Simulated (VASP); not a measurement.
# AgBr (I4/mmm) in VASP: single point with PBE

Aim: the single point of AgBr with PBE.

Program: VASP 6.6.1. These are calculated values, not measurements. Logs are shortened: lines on timing, memory, paths and dates and some standing lists are left out, and cuts for length are marked.

## (1) The cell of the first run

The typed cell holds 4 atoms: a = 4.130 Å, b = 4.130 Å, c = 5.840 Å, α = 90.00°, β = 90.00°, γ = 90.00°.

## (2) Single point, PBE

INCAR reads:

```
ALGO = Normal
EDIFF = 1E-6
ENCUT = 520
GGA = PE
ISIF = 2
ISMEAR = 0
LASPH = True
LCHARG = False
LREAL = False
LWAVE = False
NBANDS = 26
NELM = 60
PREC = Accurate
SIGMA = 0.01
```

KPOINTS reads:

```
k-points
0
Gamma
  6 6 4
```

POSCAR reads:

```
AgBr
1.0
    4.1300000000      0.0000000000      0.0000000000
    0.0000000000      4.1300000000      0.0000000000
    0.0000000000      0.0000000000      5.8395085912
Br Ag
2 2
Direct
    0.0000000000      0.0000000000      0.0000000000
    0.5000000000      0.5000000000      0.5000000000
    0.5000000000      0.5000000000      0.0000000000
    0.0000000000      0.0000000000      0.5000000000
```

Potentials or basis: VASP PAW PBE potentials, release 64 (Br, Ag).

Launch:

```bash
> cat potpaw_PBE.64/Br/POTCAR potpaw_PBE.64/Ag/POTCAR > POTCAR
> mpirun -np 1 vasp_std > vasp.out
```

OUTCAR:

```text
EDIFF = 1E-6
   ENCUT = 520
   GGA = PE
   ISIF = 2
   ISMEAR = 0
   LASPH = True
   LREAL = False
   NELM = 60
   PREC = Accurate

 ion  position               nearest neighbor table
   1  0.000  0.000  0.000-   4 2.92   4 2.92   3 2.92   3 2.92   3 2.92   3 2.92
   2  0.500  0.500  0.500-   3 2.92   3 2.92   4 2.92   4 2.92   4 2.92   4 2.92
   3  0.500  0.500  0.000-   2 2.92   2 2.92   1 2.92   1 2.92   1 2.92   1 2.92
   4  0.000  0.000  0.500-   1 2.92   1 2.92   2 2.92   2 2.92   2 2.92   2 2.92

  LATTYP: Found a simple tetragonal cell.
 ALAT       =     4.1300000000
 C/A-ratio  =     1.4139245984

  Lattice vectors:

 A1 = (   4.1300000000,   0.0000000000,   0.0000000000)
 A2 = (   0.0000000000,   4.1300000000,   0.0000000000)
 A3 = (   0.0000000000,   0.0000000000,   5.8395085912)

Analysis of symmetry for initial positions (statically):
=====================================================================
 Subroutine PRICEL returns following result:

  LATTYP: Found a body centered tetragonal cell.
 ALAT       =     4.1300000000
 C/A-ratio  =     1.4139245984

  Lattice vectors:

 A1 = (  -2.0650000000,  -2.0650000000,  -2.9197542956)
 A2 = (   2.0650000000,   2.0650000000,  -2.9197542956)
 A3 = (   2.0650000000,  -2.0650000000,   2.9197542956)

   2 primitive cells build up your supercell.

 Routine SETGRP: Setting up the symmetry group for a
 simple tetragonal supercell.

 Subroutine GETGRP returns: Found 16 space group operations
 (whereof 16 operations were pure point group operations)
 out of a pool of 16 trial point group operations.

The static configuration has the point symmetry D_4h.

Analysis of symmetry for dynamics (positions and initial velocities):
=====================================================================
 Subroutine PRICEL returns following result:

  LATTYP: Found a body centered tetragonal cell.
 ALAT       =     4.1300000000
 C/A-ratio  =     1.4139245984

  Lattice vectors:

 A1 = (  -2.0650000000,  -2.0650000000,  -2.9197542956)
 A2 = (   2.0650000000,   2.0650000000,  -2.9197542956)
 A3 = (   2.0650000000,  -2.0650000000,   2.9197542956)

   2 primitive cells build up your supercell.

 Routine SETGRP: Setting up the symmetry group for a
 simple tetragonal supercell.

 Subroutine GETGRP returns: Found 16 space group operations
 (whereof 16 operations were pure point group operations)
 out of a pool of 16 trial point group operations.

The dynamic configuration has the point symmetry D_4h.

 Subroutine INISYM returns: Found 16 space group operations
 (whereof 16 operations are pure point group operations),
 and found     2 'primitive' translations

----------------------------------------------------------------------------------------

                                     Primitive cell

  volume of cell :      49.8020

  direct lattice vectors                    reciprocal lattice vectors
    -2.065000000 -2.065000000 -2.919754296     0.000000000 -0.242130751 -0.171247286
     2.065000000  2.065000000 -2.919754296     0.242130751  0.000000000 -0.171247286
     2.065000000 -2.065000000  2.919754296     0.242130751 -0.242130751  0.000000000

  length of vectors
     4.129578083  4.129578083  4.129578083     0.296568598  0.296568598  0.342424591

  position of ions in fractional coordinates (direct lattice)
     0.000000000  0.000000000  0.000000000
     0.500000000  0.500000000  0.000000000

  ion indices of the primitive-cell ions
   primitive index   ion index
                 1           1
                 2           4

----------------------------------------------------------------------------------------

 KPOINTS: k-points

Automatic generation of k-mesh.
 Grid dimensions read from file:
 generate k-points for:    6    6    4

 Generating k-lattice:

  Cartesian coordinates                     Fractional coordinates (reciprocal lattice)
     0.040355125  0.000000000  0.000000000     0.166666667  0.000000000  0.000000000
     0.000000000  0.040355125  0.000000000     0.000000000  0.166666667  0.000000000
     0.000000000  0.000000000  0.042811822     0.000000000  0.000000000  0.250000000

  Length of vectors
     0.040355125  0.040355125  0.042811822

  Shift w.r.t. Gamma in fractional coordinates (k-lattice)
     0.000000000  0.000000000  0.000000000

 Subroutine IBZKPT returns following result:
 ===========================================

 Found     30 irreducible k-points:

 Following reciprocal coordinates:
            Coordinates               Weight
  0.000000  0.000000  0.000000      1.000000
  0.166667  0.000000  0.000000      4.000000
  0.333333  0.000000  0.000000      4.000000
  0.500000  0.000000  0.000000      2.000000
  0.166667  0.166667  0.000000      4.000000
  0.333333  0.166667  0.000000      8.000000
[... 16 lines left out ...]
  0.333333  0.000000  0.500000      4.000000
  0.500000  0.000000  0.500000      2.000000
 [... further k-points ...]
   k-points           NKPTS =     30   k-points in BZ     NKDIM =     30   number of bands    NBANDS=     26
   number of dos      NEDOS =    301   number of ions     NIONS =      4
   total plane-waves  NPLWV =  49152
   dimension x,y,z NGX =    32 NGY =   32 NGZ =   48
   dimension x,y,z NGXF=    64 NGYF=   64 NGZF=   96
   ions per type =               2   2
   NGX,Y,Z   is equivalent  to a cutoff of  12.88, 12.88, 13.67 a.u.
   NGXF,Y,Z  is equivalent  to a cutoff of  25.76, 25.76, 27.33 a.u.
 SYSTEM =  unknown system
   PREC   = accura    normal or accurate (medium, high low for compatibility)
   ISTART =      0    job   : 0-new  1-cont  2-samecut
   ICHARG =      2    charge: 1-file 2-atom 10-const
   ISPIN  =      1    spin polarized calculation?
   LNONCOLLINEAR =      F non collinear calculations
   LSORBIT =      F    spin-orbit coupling
   LASPH  =      T    aspherical Exc in radial PAW
   ENCUT  =  520.0 eV  38.22 Ry    6.18 a.u.   7.68  7.68 10.86*2*pi/ulx,y,z
   NELM   =     60;   NELMIN=  2; NELMDL= -5     # of ELM steps
   EDIFF  = 0.1E-05   stopping-criterion for ELM
   LREAL  =      F    real-space projection
   EDIFFG = 0.1E-04   stopping-criterion for IOM
   NSW    =      0    number of steps for IOM
   IBRION =     -1    ionic relax: 0-MD 1-quasi-New 2-CG
   NFREE  =      0    steps in history (QN), initial steepest desc. (CG)
   ISIF   =      2    stress and relaxation
   ISYM   =      2    0-nonsym 1-usesym 2-fastsym
   POTIM  = 0.5000    time-step for ionic-motion
   TEBEG  =    0.0;   TEEND  =   0.0 temperature during run
   PSTRESS=    0.0 pullay stress
   NELECT =      36.0000    total number of electrons
   NUPDOWN=      -1.0000    fix difference up-down
   EMIN   =  10.00;   EMAX   =-10.00  energy-range for DOS
   EFERMI =   0.00;   METHOD = LEGACY
   ISMEAR =     0;   SIGMA  =   0.01  broadening in eV -4-tet -1-fermi 0-gaus
   EFERMI_NEDOS =   21; number of points for ismear=-14 and -15
   IALGO  =     38    algorithm
   IMIX   =      4    mixing-type and parameters
     AMIX     =   0.40;   BMIX     =  1.00
     AMIX_MAG =   1.60;   BMIX_MAG =  1.00
  volume/ion in A,a.u.               =      24.90       168.04
  Fermi-wavevector in a.u.,A,eV,Ry     =   1.166139  2.203683 18.502282  1.359879
  Thomas-Fermi vector in A             =   2.302656
   LORBIT       =      0    0 simple, 1 ext, 2 COOP (PROOUT), +10 PAW based schemes
   GGA     = PE    functional components
   LHFCALC =     F    Hartree Fock is set to
   AEXX    =    0.0000 exact exchange contribution
   IVDW    =     0    specifies the selected vdW correction
   LEPSILON=     F    determine dielectric tensor
   LRPA    =     F    only Hartree local field effects (RPA)
 non-spin polarized calculation
 Gauss-broadening in eV      SIGMA  =   0.01
  energy-cutoff  :      520.00
  volume of cell :       99.60
 maximum number of plane-waves:      2701
 NGX is ok and might be reduce to    32
   NGX = 15   NGY = 15   NGZ = 21

 number of electron      36.0000010 magnetization

 Free energy of the ion-electron system (eV)
  ---------------------------------------------------
  ext. energy  EPLUGINS =         0.00000000
  ---------------------------------------------------
  free energy    TOTEN  =        -9.99991975 eV

  energy without entropy =       -9.99991975  energy(sigma->0) =       -9.99991975

 E-fermi :   3.1068     XC(G=0):  -9.5979

 val. band max:        3.0022072120   @ k =   0.5000   0.0000   0.5000
 cond. band min:       3.6887172503   @ k =   0.0000   0.0000   0.0000
 fundamental gap:      0.6865100383
 Fermi energy:         3.1068090405

 k-point     1 :       0.0000    0.0000    0.0000
  band No.  band energies     occupation
      1     -11.7551      2.00000
      2     -11.3420      2.00000
      3      -0.9063      2.00000
      4       0.1781      2.00000
      5       0.4138      2.00000
      6       0.4141      2.00000
[... 18 lines left out ...]
     25      12.9293      0.00000
     26      13.7962      0.00000

 k-point     2 :       0.1667    0.0000    0.0000
  band No.  band energies     occupation
      1     -11.6938      2.00000
      2     -11.3311      2.00000
      3      -0.8471      2.00000
      4      -0.4381      2.00000
      5      -0.2376      2.00000
      6      -0.0823      2.00000
[... 18 lines left out ...]
     25      12.7288      0.00000
     26      12.8399      0.00000

 k-point     3 :       0.3333    0.0000    0.0000
  band No.  band energies     occupation
      1     -11.5460      2.00000
      2     -11.3306      2.00000
      3      -1.1903      2.00000
      4      -0.9713      2.00000
      5      -0.6754      2.00000
      6      -0.6737      2.00000
[... 18 lines left out ...]
     25      11.0821      0.00000
     26      11.3577      0.00000

 k-point     4 :       0.5000    0.0000    0.0000
  band No.  band energies     occupation
      1     -11.4002      2.00000
      2     -11.4002      2.00000
      3      -1.4114      2.00000
      4      -1.4114      2.00000
      5      -0.7877      2.00000
      6      -0.7877      2.00000
[... 18 lines left out ...]
     25      10.5728      0.00000
     26      10.5728      0.00000

 k-point     5 :       0.1667    0.1667    0.0000
  band No.  band energies     occupation
      1     -11.6403      2.00000
      2     -11.3228      2.00000
      3      -0.7793      2.00000
      4      -0.6893      2.00000
      5      -0.6816      2.00000
      6      -0.3587      2.00000
[... 18 lines left out ...]
     25      11.5273      0.00000
     26      12.3679      0.00000

 k-point     6 :       0.3333    0.1667    0.0000
  band No.  band energies     occupation
      1     -11.5119      2.00000
      2     -11.3245      2.00000
      3      -1.1439      2.00000
      4      -1.0535      2.00000
      5      -0.6764      2.00000
      6      -0.5896      2.00000
[... 427 lines left out ...]
 k-point    21 :       0.0000    0.0000    0.5000
  band No.  band energies     occupation
      1     -11.5319      2.00000
      2     -11.5319      2.00000
      3      -1.1105      2.00000
      4      -1.1105      2.00000
      5       0.1997      2.00000
      6       0.1997      2.00000
[... 18 lines left out ...]
     25      12.4387      0.00000
     26      12.4387      0.00000

 k-point    22 :       0.1667    0.0000    0.5000
  band No.  band energies     occupation
      1     -11.4933      2.00000
      2     -11.4933      2.00000
      3      -1.1955      2.00000
      4      -1.1955      2.00000
      5      -0.3547      2.00000
      6      -0.3547      2.00000
[... 18 lines left out ...]
     25      11.7045      0.00000
     26      11.7045      0.00000

 k-point    23 :       0.3333    0.0000    0.5000
  band No.  band energies     occupation
      1     -11.4138      2.00000
      2     -11.4138      2.00000
      3      -1.5881      2.00000
      4      -1.5881      2.00000
      5      -0.7853      2.00000
      6      -0.7853      2.00000
[... 18 lines left out ...]
     25      10.4457      0.00000
     26      10.4457      0.00000

 k-point    24 :       0.5000    0.0000    0.5000
  band No.  band energies     occupation
      1     -11.3727      2.00000
      2     -11.3727      2.00000
      3      -1.8492      2.00000
      4      -1.8492      2.00000
      5      -0.8538      2.00000
      6      -0.8538      2.00000
[... 18 lines left out ...]
     25       9.8607      0.00000
     26       9.8607      0.00000

 [... further k-points ...]
[... 5 lines left out ...]
  --------------------------------------------------------------------------------------
  -------------------------------------------------------------------------------------
  Total       -0.0236182     -0.0236182     -0.0305161      0.0000000     -0.0000000     -0.0000000
  in kB       -0.3799107     -0.3799107     -0.4908664      0.0000000     -0.0000000     -0.0000000
  external PRESSURE =      -0.4168960 kB  Pullay stress =       0.0000000 kB

 VOLUME and BASIS-vectors are now :
 -----------------------------------------------------------------------------
  energy-cutoff  :      520.00
  volume of cell :       99.60
      direct lattice vectors                 reciprocal lattice vectors
     4.130000000  0.000000000  0.000000000     0.242130751  0.000000000  0.000000000
     0.000000000  4.130000000  0.000000000     0.000000000  0.242130751  0.000000000
     0.000000000  0.000000000  5.839508591     0.000000000  0.000000000  0.171247286

 POSITION                                       TOTAL-FORCE (eV/Angst)
 -----------------------------------------------------------------------------------
      0.00000      0.00000      0.00000        -0.000000     -0.000000      0.000000
      2.06500      2.06500      2.91975         0.000000      0.000000     -0.000000
      2.06500      2.06500      0.00000         0.000000      0.000000      0.000000
      0.00000      0.00000      2.91975        -0.000000     -0.000000      0.000000
 -----------------------------------------------------------------------------------
    total drift:                                0.000000     -0.000000     -0.000000

  FREE ENERGIE OF THE ION-ELECTRON SYSTEM (eV)
  ---------------------------------------------------
  free  energy   TOTEN  =        -9.9999197468 eV

  energy  without entropy=       -9.9999197468  energy(sigma->0) =       -9.99991975
```

Run time: 35 s. Hardware: 1 thread of Intel Xeon Platinum 8559C (Emerald Rapids), shared host; peak memory 0.25 GiB.

What came out:

- Free energy: -9.9999 eV
- Pressure: 0.0 GPa
- Band gap on the k mesh: 0.69 eV

A k mesh can miss the band edges. Expect the measured gap to be larger: semilocal functionals such as PBE lack the derivative discontinuity.
